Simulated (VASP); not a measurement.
A convergence study with VASP on EuO (rock salt): one setting is varied, all else stays as given below, so the limit is that of these other settings. Each run relaxes cell and ions from the cell shown.

```xyz
2
Lattice="0.0000 2.5700 2.5700 2.5700 0.0000 2.5700 2.5700 2.5700 0.0000" Properties=species:S:1:pos:R:3 pbc="T T T"
Eu     0.0000     0.0000     0.0000
O      2.5700     2.5700     2.5700
```

All values below come from PBE GGA, VASP's PBE PAW potentials (set 64) (plane waves; VASP). The tightest run used: 700 eV cut-off, 13×13×13 Γ-centred mesh, Gaussian smearing of 0.050 eV, potentials Eu_2 O.

The 4f electrons are frozen in the core of the lanthanide potential, so 4f levels, which can set the real gap, and their magnetism are missing. Gaps are read on the run's mesh, which can miss a band edge: odd Γ-centred meshes leave out the X point, where the conduction band has its minimum, so their gaps come out too wide.

| setting | relaxed volume (Å³/atom) | E (eV/atom) | gap on the mesh (eV) | irreducible k-points |
|---|---|---|---|---|
| 2×2×2 mesh | 15.519 | -6.4987 | 2.486 | 3 |
| 3×3×3 mesh | 15.459 | -6.5961 | 3.300 | 4 |
| 4×4×4 mesh | 15.419 | -6.6120 | 2.713 | 8 |

**Question.** These are the cheaper rows. Estimate the relaxed volume and the energy at 13×13×13 mesh, and how far the last row shown lies from them.

**Answer.** 
```csv
quantity,tightest run,last row shown is off by
relaxed volume (Å³/atom),15.409,0.010
E (eV/atom),-6.6150,0.0030
```

The compound is EuO in the rock salt structure.
